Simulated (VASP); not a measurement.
A convergence study with VASP on Yb (space group Fm-3m): a few settings are varied, all else stays as given below, so the limit is that of these other settings.

```xyz
1
Lattice="0.0000 2.7537 2.7537 2.7537 0.0000 2.7537 2.7537 2.7537 0.0000" Properties=species:S:1:pos:R:3 pbc="T T T"
Yb     0.0000     0.0000     0.0000
```

Level of theory: PBE GGA, VASP's PBE PAW potentials (set 64) (plane waves; VASP). The last row used: 300 eV cut-off, 16×16×16 Γ-centred mesh, first-order Methfessel-Paxton smearing of 0.010 eV, potentials Yb_2.

The 4f electrons are frozen in the core of the lanthanide potential, so the 4f levels are missing from the bands. In divalent Yb the 4f shell is full and carries no moment.

```json
[
 {"setting": "SIGMA = 1.0", "E (eV/atom)": "-1.4547", "pressure (GPa)": "-0.48", "irreducible k-points": "145"},
 {"setting": "SIGMA = 0.5", "E (eV/atom)": "?", "pressure (GPa)": "-0.48", "irreducible k-points": "145"},
 {"setting": "SIGMA = 0.3", "E (eV/atom)": "-1.4625", "pressure (GPa)": "-0.55", "irreducible k-points": "145"},
 {"setting": "SIGMA = 0.2", "E (eV/atom)": "-1.4617", "pressure (GPa)": "-0.60", "irreducible k-points": "145"},
 {"setting": "SIGMA = 0.1", "E (eV/atom)": "-1.4612", "pressure (GPa)": "-0.65", "irreducible k-points": "145"},
 {"setting": "SIGMA = 0.05", "E (eV/atom)": "-1.4612", "pressure (GPa)": "?", "irreducible k-points": "145"},
 {"setting": "SIGMA = 0.02", "E (eV/atom)": "-1.4612", "pressure (GPa)": "-0.71", "irreducible k-points": "145"},
 {"setting": "SIGMA = 0.01", "E (eV/atom)": "-1.4612", "pressure (GPa)": "-0.71", "irreducible k-points": "145"}
]
```

### Question
Fill in the missing entries.

### Answer

- SIGMA = 0.05, pressure (GPa): -0.69
- SIGMA = 0.5, E (eV/atom): -1.4632

Left out are rungs that failed or repeat a setting and relaxations that didn't move; long series are thinned to 24 rows.

The structure is a typed Yb crystal (space group no. 225). The cell was not relaxed at this level.
